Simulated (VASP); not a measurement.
# 1T-HfS2 monolayer under biaxial strain, part 2 of 7

Aim: strain 1T-HfS2 monolayer in both directions of its plane and follow energy, thickness and gap.

VASP 6.6.1, plane waves and PAW; the level of theory is named at each step.

So far, gap on the k-mesh (eV): step 2 (relaxing the monolayer) 1.18.

## Step 3: A second relaxation

Level of this step: PBE with D3(BJ); plane waves and PAW (Hf, S) (VASP).

The plane waves were chosen for the start cell, so the relaxation is repeated from its end.

Contents of INCAR:

```
SYSTEM = HfS2
PREC = Normal
ENCUT = 350
EDIFF = 1E-06
NELM = 120
ISMEAR = 0
SIGMA = 0.03
LREAL = .FALSE.
ALGO = Normal
GGA = PE
IVDW = 12
NBANDS = 14
LASPH = .TRUE.
LORBIT = 11
LWAVE = .FALSE.
LCHARG = .FALSE.
KPAR = 4
IBRION = 2
NSW = 30
ISIF = 3
EDIFFG = -0.015
POTIM = 0.4
IDIPOL = 3
LDIPOL = .TRUE.
DIPOL = 0.5 0.5 0.5
LATTICE_CONSTRAINTS = .TRUE. .TRUE. .FALSE.
```

Contents of POSCAR:

```
HfS2
1.0
    3.6019805965      0.0000000000      0.0000000000
   -1.8009902983      3.1194067006      0.0000000000
    0.0000000000      0.0000000000     22.0000000000
Hf S
1 2
Direct
    0.0000000000      0.0000000000      0.5000000000
    0.3333333333      0.6666666667      0.4338716141
    0.6666666667      0.3333333333      0.5661283859
```

Contents of KPOINTS:

```
Automatic mesh
0
Gamma
12 12 1
0 0 0
```

The projector-augmented-wave data sets are Hf and S (PBE family, release 64).

Command:

```
$ mpirun -np 4 vasp_std
```

The log of the run:

```text
[... set-up lines as in an earlier step ...]
 entering main loop
       N       E                     dE             d eps       ncg     rms          rms(c)
DAV:   1     0.965325854431E+02    0.96533E+02   -0.40642E+03   532   0.585E+02
DAV:   2    -0.111859817349E+02   -0.10772E+03   -0.10030E+03   916   0.138E+02
DAV:   3    -0.244830851092E+02   -0.13297E+02   -0.13181E+02   724   0.581E+01
DAV:   4    -0.248048778164E+02   -0.32179E+00   -0.32054E+00   724   0.110E+01
DAV:   5    -0.248144261230E+02   -0.95483E-02   -0.95397E-02   762   0.188E+00    0.153E+01
DAV:   6    -0.231316826604E+02    0.16827E+01   -0.31362E+00   670   0.906E+00    0.903E+00
DAV:   7    -0.229575412970E+02    0.17414E+00   -0.65494E-01   752   0.465E+00    0.183E+00
DAV:   8    -0.229514220654E+02    0.61192E-02   -0.55758E-02   742   0.142E+00    0.129E+00
DAV:   9    -0.229491422588E+02    0.22798E-02   -0.21876E-03   748   0.344E-01    0.697E-01
DAV:  10    -0.229478010471E+02    0.13412E-02   -0.10799E-03   768   0.215E-01    0.281E-01
DAV:  11    -0.229472650875E+02    0.53596E-03   -0.47463E-04   736   0.120E-01    0.551E-02
DAV:  12    -0.229471607094E+02    0.10438E-03   -0.10485E-04   754   0.568E-02    0.670E-02
DAV:  13    -0.229473929386E+02   -0.23223E-03   -0.21864E-04   640   0.794E-02    0.363E-02
DAV:  14    -0.229475250980E+02   -0.13216E-03   -0.30051E-05   676   0.294E-02    0.369E-02
DAV:  15    -0.229476751373E+02   -0.15004E-03   -0.15600E-05   672   0.269E-02    0.160E-02
DAV:  16    -0.229478015115E+02   -0.12637E-03   -0.11980E-05   688   0.157E-02    0.121E-02
DAV:  17    -0.229478543431E+02   -0.52832E-04   -0.12151E-06   640   0.622E-03    0.728E-03
DAV:  18    -0.229479033502E+02   -0.49007E-04   -0.13246E-06   584   0.485E-03    0.309E-03
DAV:  19    -0.229479127785E+02   -0.94283E-05   -0.12394E-07   578   0.169E-03    0.227E-03
DAV:  20    -0.229479205126E+02   -0.77341E-05   -0.20260E-07   472   0.142E-03    0.165E-03
DAV:  21    -0.229479212649E+02   -0.75230E-06   -0.28864E-08   578   0.728E-04
   1 F= -.23640683E+02 E0= -.23640683E+02  d E =-.236407E+02
 curvature:   0.00 expect dE= 0.000E+00 dE for cont linesearch  0.000E+00
 trial: gam= 0.00000 g(F)=  0.167E-05 g(S)=  0.135E-04 ort = 0.000E+00 (trialstep = 0.100E+01)
 search vector abs. value=  0.152E-04
 reached required accuracy - stopping structural energy minimisation
```

The job ended after 6.8 s (4 MPI ranks of AMD EPYC 9R45, shared host; peak memory 0.69 GiB).

OUTCAR, selected parts (step 3):

```text
  LATTYP: Found a hexagonal cell.
 ALAT       =     3.6019805965
 C/A-ratio  =     6.1077508361

The static configuration has the point symmetry D_3d.

 Found     19 irreducible k-points:

   dimension x,y,z NGX =    16 NGY =   16 NGZ =  108
   dimension x,y,z NGXF=    32 NGYF=   32 NGZF=  216

   ENCUT  =  350.0 eV  25.72 Ry    5.07 a.u.   5.49  5.49 33.56*2*pi/ulx,y,z

   NELECT =      16.0000    total number of electrons

 dipolmoment           0.000000      0.000000      0.000000 electrons x Angstroem

 E-fermi :  -3.5645

 k-point     1 :       0.0000    0.0000    0.0000
  band No.  band energies     occupation
    ...
      4      -6.3270      2.00000
      5      -6.3270      2.00000
      6      -4.6783      2.00000
      7      -3.7103      2.00000
      8      -3.7103      2.00000
      9      -1.6668      0.00000
     10      -1.6667      0.00000
     11      -0.9770      0.00000
     12       1.6309      0.00000
     13       2.0014      0.00000
    ...

 k-point     2 :       0.0833   -0.0000    0.0000
  band No.  band energies     occupation
    ...
      4      -6.5197      2.00000
      5      -6.2850      2.00000
      6      -4.4979      2.00000
      7      -4.2332      2.00000
      8      -3.9162      2.00000
      9      -1.6435      0.00000
     10      -1.4085      0.00000
     11      -0.8175      0.00000
     12       1.5446      0.00000
     13       1.8751      0.00000
    ...

 Edisp (eV)   -0.69276

  Total       0.02292     0.02292    -0.01510    -0.00000    -0.00000     0.00000
  in kB       0.14854     0.14854    -0.09787    -0.00000    -0.00000     0.00000
  external pressure =        0.07 kB  Pullay stress =        0.00 kB

  energy-cutoff  :      350.00
  volume of cell :      247.19
      direct lattice vectors                 reciprocal lattice vectors
     3.601980596  0.000000000  0.000000000     0.277625038  0.160286890  0.000000000
    -1.800990298  3.119406701  0.000000000     0.000000000  0.320573781  0.000000000
     0.000000000  0.000000000 22.000000000     0.000000000  0.000000000  0.045454545

 POSITION                                       TOTAL-FORCE (eV/Angst)
 -----------------------------------------------------------------------------------
      0.00000      0.00000     11.00000        -0.000000      0.000000      0.000000
     -0.00000      2.07960      9.54518        -0.000000     -0.000000     -0.004652
      1.80099      1.03980     12.45482         0.000000      0.000000      0.004652
 -----------------------------------------------------------------------------------
    total drift:                                0.000000      0.000000     -0.000000

  FREE ENERGIE OF THE ION-ELECTRON SYSTEM (eV)
  ---------------------------------------------------
  free  energy   TOTEN  =       -23.6406831267 eV

  energy  without entropy=      -23.6406831267  energy(sigma->0) =      -23.64068313

 vacuum level on the upper side and lower side of the slab         2.509         2.509

 total charge
# of ion       s       p       d       tot
------------------------------------------
    1        0.494   0.658   1.951   3.102
    2        1.342   2.428   0.000   3.770
    3        1.342   2.428   0.000   3.770
--------------------------------------------------
tot          3.178   5.514   1.951  10.643

[... 4 parts as in an earlier step ...]

[... 6 further parts left out ...]
```

CONTCAR:

```
HfS2
   1.00000000000000
     3.6019805964999998    0.0000000000000000    0.0000000000000000
    -1.8009902982999999    3.1194067005999999    0.0000000000000000
     0.0000000000000000    0.0000000000000000   22.0000000000000000
  Hf              S
     1     2
Direct
     0.0000000000000000    0.0000000000000000    0.5000000000000000
     0.3333333332999970    0.6666666667000030    0.4338716140999992
     0.6666666667000030    0.3333333332999970    0.5661283859000008
```

Little changed from the start: no atom moved by 0.005 Å and no cell edge by 0.1 %.

This step gave:

```
electronic cycles : 21
gap on the k-mesh : 1.176 eV
```

The start already met the threshold, so nothing moved.

## Step 4: Vacuum level and density of states

A static run writes the electrostatic potential without exchange and correlation (LVHAR), which is flat in the vacuum and gives the level to count from. The dipole correction cancels the field that unlike faces would set up across the vacuum.

Contents of INCAR:

```
SYSTEM = HfS2
PREC = Normal
ENCUT = 350
EDIFF = 1E-06
NELM = 120
ISMEAR = 0
SIGMA = 0.03
LREAL = .FALSE.
ALGO = Fast
GGA = PE
IVDW = 12
NBANDS = 14
LASPH = .TRUE.
LORBIT = 11
LWAVE = .FALSE.
LCHARG = .TRUE.
IDIPOL = 3
LDIPOL = .TRUE.
DIPOL = 0.5 0.5 0.5
LVHAR = .TRUE.
LVACPOTAV = .TRUE.
NEDOS = 1500
LELF = .TRUE.
```

POSCAR is that of step 3.

KPOINTS is that of step 3.

Contents of KPOINTS_OPT:

```
Line mode
14
Line-mode
Reciprocal
  0.00000000   0.00000000   0.00000000 GAMMA
  0.50000000   0.00000000   0.00000000 M

  0.50000000   0.00000000   0.00000000 M
  0.33333333   0.33333333   0.00000000 K

  0.33333333   0.33333333   0.00000000 K
  0.00000000   0.00000000   0.00000000 GAMMA
```

Command:

```
$ mpirun -np 4 vasp_std
```

The log of the run:

```text
[banner, memory and clock lines left out]
running    4 mpi-ranks, on    1 nodes
 distrk:  each k-point on    4 cores,    1 groups
 distr:  one band on    1 cores,    4 groups

 POSCAR found type information on POSCAR HfS
 POSCAR found :  2 types and       3 ions
 LDA part: xc-table for (Slater+PW92), standard interpolation
|                                                                             |
|           W    W    AA    RRRRR   N    N  II  N    N   GGGG   !!!           |
|           W    W   A  A   R    R  NN   N  II  NN   N  G    G  !!!           |
|           W    W  A    A  R    R  N N  N  II  N N  N  G       !!!           |
|           W WW W  AAAAAA  RRRRR   N  N N  II  N  N N  G  GGG   !            |
|           WW  WW  A    A  R   R   N   NN  II  N   NN  G    G                |
|           W    W  A    A  R    R  N    N  II  N    N   GGGG   !!!           |
|                                                                             |
|     The number of bands has been changed from the values supplied in        |
|     The orbitals not found in the WAVECAR file will be initialized with     |
|     random numbers, which is usually adequate. For correlated               |
|     calculations, however, you should redo the groundstate calculation.     |
|     I found NBANDS = 14. Now, NBANDS = 16.                                  |
|                                                                             |

 POSCAR, INCAR and KPOINTS ok, starting setup
 FFT: planning ... GRIDC
 FFT: planning ... GRID_SOFT
 FFT: planning ... GRID
 WAVECAR not read
 entering main loop
       N       E                     dE             d eps       ncg     rms          rms(c)
DAV:   1     0.907556991986E+02    0.90756E+02   -0.40210E+03   616   0.513E+02
DAV:   2    -0.126379674664E+02   -0.10339E+03   -0.94972E+02  1032   0.123E+02
DAV:   3    -0.245548576096E+02   -0.11917E+02   -0.11772E+02   808   0.494E+01
DAV:   4    -0.248082414967E+02   -0.25338E+00   -0.25243E+00   896   0.886E+00
DAV:   5    -0.248145064207E+02   -0.62649E-02   -0.62602E-02   816   0.141E+00    0.154E+01
RMM:   6    -0.231114870523E+02    0.17030E+01   -0.23917E+00   663   0.641E+00    0.882E+00
RMM:   7    -0.229891565635E+02    0.12233E+00   -0.14840E+00   720   0.509E+00    0.276E+00
RMM:   8    -0.229556767524E+02    0.33480E-01   -0.21076E-01   713   0.244E+00    0.776E-01
RMM:   9    -0.229479349327E+02    0.77418E-02   -0.24219E-02   808   0.976E-01    0.364E-01
RMM:  10    -0.229474089020E+02    0.52603E-03   -0.37140E-03   783   0.399E-01    0.107E-01
RMM:  11    -0.229471963207E+02    0.21258E-03   -0.11422E-03   803   0.213E-01    0.137E-01
RMM:  12    -0.229471799249E+02    0.16396E-04   -0.77791E-04   789   0.147E-01    0.650E-02
RMM:  13    -0.229475333092E+02   -0.35338E-03   -0.63444E-04   807   0.112E-01    0.100E-01
RMM:  14    -0.229474978764E+02    0.35433E-04   -0.77564E-05   799   0.521E-02    0.465E-02
RMM:  15    -0.229477068434E+02   -0.20897E-03   -0.48491E-05   809   0.379E-02    0.160E-02
RMM:  16    -0.229477735258E+02   -0.66682E-04   -0.10824E-05   828   0.176E-02    0.112E-02
RMM:  17    -0.229478745987E+02   -0.10107E-03   -0.66907E-06   774   0.109E-02    0.563E-03
RMM:  18    -0.229478978765E+02   -0.23278E-04   -0.13230E-06   639   0.589E-03    0.602E-03
RMM:  19    -0.229479186677E+02   -0.20791E-04   -0.25047E-06   682   0.624E-03    0.211E-03
RMM:  20    -0.229479198295E+02   -0.11619E-05   -0.24218E-07   558   0.275E-03    0.147E-03
RMM:  21    -0.229479215359E+02   -0.17064E-05   -0.10872E-07   529   0.158E-03    0.788E-04
RMM:  22    -0.229479218542E+02   -0.31828E-06   -0.35190E-08   404   0.115E-03
|                                                                             |
|           W    W    AA    RRRRR   N    N  II  N    N   GGGG   !!!           |
|           W    W   A  A   R    R  NN   N  II  NN   N  G    G  !!!           |
|           W    W  A    A  R    R  N N  N  II  N N  N  G       !!!           |
|           W WW W  AAAAAA  RRRRR   N  N N  II  N  N N  G  GGG   !            |
|           WW  WW  A    A  R   R   N   NN  II  N   NN  G    G                |
|           W    W  A    A  R    R  N    N  II  N    N   GGGG   !!!           |
|                                                                             |
|     Did not find any points to average over, which means that no vacuum     |
|     field-free region was found. Please increase the size of  your cell     |
|     in the dimension of the dipole correction to obtain accurate            |
|     workfunction values.                                                    |
|                                                                             |

   1 F= -.23640684E+02 E0= -.23640684E+02  d E =-.220302E-11
 Start KPOINTS_OPT (optional k-point list driver)
k-point batch [1-19\42]
       N       E                     dE             ncg
DAV:   1    -0.538274826984E+03   -0.55475E+04      616
DAV:   2    -0.231559417839E+04   -0.17773E+04      992
DAV:   3    -0.253822634412E+04   -0.22263E+03      864
DAV:   4    -0.254271898384E+04   -0.44926E+01      880
DAV:   5    -0.254284236655E+04   -0.12338E+00      824
DAV:   6    -0.254284672426E+04   -0.43577E-02      848
DAV:   7    -0.254284692384E+04   -0.19958E-03      928
DAV:   8    -0.254284692861E+04   -0.47638E-05      688
DAV:   9    -0.254284692890E+04   -0.29480E-06      688
[...]
k-point batch [39-42\42]
       N       E                     dE             ncg
DAV:   1     0.533138609673E+04   -0.20774E+03      128
DAV:   2     0.499798568297E+04   -0.33340E+03      208
DAV:   3     0.494640740030E+04   -0.51578E+02      176
DAV:   4     0.494514522270E+04   -0.12622E+01      200
DAV:   5     0.494512037106E+04   -0.24852E-01      168
DAV:   6     0.494511880211E+04   -0.15689E-02      208
DAV:   7     0.494511879403E+04   -0.80744E-05      160
DAV:   8     0.494511879389E+04   -0.13999E-06      128
```

Run time: 12 s. Hardware: 4 MPI ranks; peak memory 0.54 GiB.

From OUTCAR (step 4):

```text
The static configuration has the point symmetry D_3d.

 Found     19 irreducible k-points:

   k-points           NKPTS =     19   k-points in BZ     NKDIM =     19   number of bands    NBANDS=     16

   NELECT =      16.0000    total number of electrons

 E-fermi :  -3.5813

 k-point     1 :       0.0000    0.0000    0.0000
  band No.  band energies     occupation
    ...
      4      -6.3270      2.00000
      5      -6.3270      2.00000
      6      -4.6783      2.00000
      7      -3.7103      2.00000
      8      -3.7103      2.00000
      9      -1.6667      0.00000
     10      -1.6667      0.00000
     11      -0.9770      0.00000
     12       1.6303      0.00000
     13       2.0014      0.00000
    ...

 k-point     2 :       0.0833   -0.0000    0.0000
  band No.  band energies     occupation
    ...
      4      -6.5197      2.00000
      5      -6.2850      2.00000
      6      -4.4979      2.00000
      7      -4.2332      2.00000
      8      -3.9161      2.00000
      9      -1.6435      0.00000
     10      -1.4085      0.00000
     11      -0.8175      0.00000
     12       1.5445      0.00000
     13       1.8745      0.00000
    ...

 Edisp (eV)   -0.69276

  Total       0.02260     0.02260    -0.01569    -0.00000     0.00000    -0.00000
  in kB       0.14645     0.14645    -0.10173    -0.00000     0.00000    -0.00000
  external pressure =        0.06 kB  Pullay stress =        0.00 kB

 POSITION                                       TOTAL-FORCE (eV/Angst)
 -----------------------------------------------------------------------------------
      0.00000      0.00000     11.00000         0.000000      0.000000      0.000000
     -0.00000      2.07960      9.54518        -0.000000      0.000000     -0.005152
      1.80099      1.03980     12.45482        -0.000000      0.000000      0.005152
 -----------------------------------------------------------------------------------
    total drift:                                0.000000      0.000000     -0.000000

  FREE ENERGIE OF THE ION-ELECTRON SYSTEM (eV)
  ---------------------------------------------------
  free  energy   TOTEN  =       -23.6406837160 eV

  energy  without entropy=      -23.6406837160  energy(sigma->0) =      -23.64068372

 vacuum level on the upper side and lower side of the slab         2.604         2.604

[... 11 parts as in an earlier step ...]

[... 3 further parts left out ...]
```

Numbers from this step:

* electronic cycles: 22
* Fermi energy: -3.581 eV
* least gap on mesh and path: 1.176 eV
* least direct gap on mesh and path: 2.044 eV
* vacuum levels: 2.604, 2.604 eV
* ionisation potentials of the upper and lower face: 6.314, 6.314 eV
* electron affinities of the upper and lower face: 5.139, 5.139 eV

Electronic bands along the path, in eV, zero at the valence-band top; v1 is the highest filled band, c1 the lowest empty one:

```tsv
point	v4	v3	v2	v1	c1	c2	c3	c4
Γ	-2.62	-0.97	0.00	0.00	2.04	2.04	2.73	5.34
0.46 of the way	-2.40	-2.29	-0.85	-0.56	1.67	3.23	3.56	4.97
M	-2.44	-2.38	-1.35	-1.05	1.18	4.17	4.29	6.27
0.46 of the way	-2.40	-2.30	-1.91	-1.41	1.96	3.98	3.99	5.67
K	-3.49	-1.93	-1.93	-1.84	2.82	3.61	3.61	5.96
0.46 of the way	-2.77	-2.17	-1.74	-0.71	2.39	2.67	4.23	5.02
Γ	-2.62	-0.97	0.00	0.00	2.04	2.04	2.73	5.34
```

Of the projections kept (Hf, S), the largest for each band there; the rest of the weight can lie on other orbitals:

```tsv
point	v4	v3	v2	v1	c1	c2	c3	c4
Γ	Hf 0.54	S 0.97	S 0.94	S 0.94	Hf 0.98	Hf 0.98	Hf 0.88	S 0.60
M	S 0.52	S 0.58	S 0.86	S 0.83	Hf 0.84	Hf 1.00	Hf 0.97	Hf 0.58
K	S 0.57	S 0.68	S 0.68	S 0.77	Hf 0.99	Hf 0.81	Hf 0.81	Hf 0.87
Γ	Hf 0.54	S 0.97	S 0.94	S 0.94	Hf 0.98	Hf 0.98	Hf 0.88	S 0.60
```

Zero at the Fermi level. The planar average of the electrostatic potential by height:

```tsv
height (Å)	planar average of the electrostatic potential (eV)
0	6.19
1	6.19
2	6.19
3	6.19
4	6.19
5	6.18
6	6.18
7	6.17
8	5.88
9	-1.48
10	-7.52
11	-6.99
12	-7.52
13	-1.48
14	5.88
15	6.17
16	6.18
17	6.18
18	6.19
19	6.19
20	6.19
21	6.19
```

Density of states in the PAW spheres, an atom over height of the layer and energy from the Fermi level.

Values in states/eV, 22 rows by 3 columns, each cell a mean:
```
0.00 0.00 0.00
0.02 0.00 0.02
0.07 0.02 0.07
0.63 0.20 0.63
0.73 0.40 0.73
0.76 0.47 0.76
0.37 0.36 0.37
1.02 1.31 1.02
0.82 1.29 0.82
0.32 0.46 0.32
0.77 1.06 0.77
0.33 0.49 0.33
0.26 0.43 0.26
0.18 0.32 0.18
0.04 0.07 0.04
0.00 0.00 0.00
0.00 0.00 0.00
0.00 0.00 0.00
0.00 0.00 0.00
0.00 0.00 0.00
0.00 0.00 0.00
0.00 0.00 0.00
```
Columns: height of the layer (Å) from 9.5 to 12.5; rows upwards: energy from the Fermi level (eV) from -7.9 to 0.5.

Valence density in the ca plane at fractional y = 0.000, with atoms of Hf within 0.2 Å of it. It is the smooth field of the valence electrons, not physical close to the nuclei.

Ten even steps from '0' (0.00 e/Å³) to '9' (0.42 e/Å³), each cell a mean:
```
00000000000000000001223444322100000000000000
00000000000000000012345444443210000000000000
00000000000000000124665434566421000000000000
00000000000000000137986434689631000000000000
00000000000000000147996434699741000000000000
00000000000000000135776434677531000000000000
00000000000000000013455434554310000000000000
00000000000000000011234444432100000000000000
00000000000000000001123343321100000000000000
```
Columns run along c (16.0 Å, from fractional 0.10 to 0.83 of the cell), rows up along a (3.6 Å). Atoms in or near the plane, at fractional coordinates: Hf at (0.50, 0.00).

ELF in the ca plane at fractional y = 0.000, with atoms of Hf within 0.2 Å of it. It is the smooth field of the valence electrons, not physical close to the nuclei.

Ten even steps from '0' (0.00) to '9' (0.79), each cell a mean:
```
00000000000000000001100000001100000000000000
00000000000000000124542100245431000300000000
00000000000001002468885212588864100100000000
00000000000000013689998424799987425000000000
00000000000000424799998534899997420000000000
00000000000000012579997313799975310000000000
00000000000002001246664101367642100000000000
00000000000001000012211000112210000000000000
00000000001100000000000000000000000000100000
```
Columns run along c (16.0 Å, from fractional 0.10 to 0.83 of the cell), rows up along a (3.6 Å). Atoms in or near the plane, at fractional coordinates: Hf at (0.50, 0.00).

The map of layer states is cut here 0.5 eV above the Fermi level, so it leaves out the states above that.

The vacuum level lies 6.31 eV above the highest filled level at the upper face; both faces agree, as the slab has next to no dipole.

The program found no field-free point at its default tolerance, but its printed level agrees with the flat part of the planar average.

(Part 2 of 7 ends here.)

[Lines on the potential files, build, host, timing and source positions are cut from VASP's logs without a mark.]

[Logs are printed without paths, hosts, clocks, repeated set-up lines and the standing remarks that a program may print on its own settings, such as how far it seeks lower states.]

[Hosts, paths, dates, database ids (printed as entryN), source tags and the programs' standing remarks are cut or masked in the printed files.]

[Runs that stopped without an error message from VASP are left out.]

[In band tables of VASP the shares of atoms and orbitals are scaled to a sum of 1 inside the atoms' spheres.]
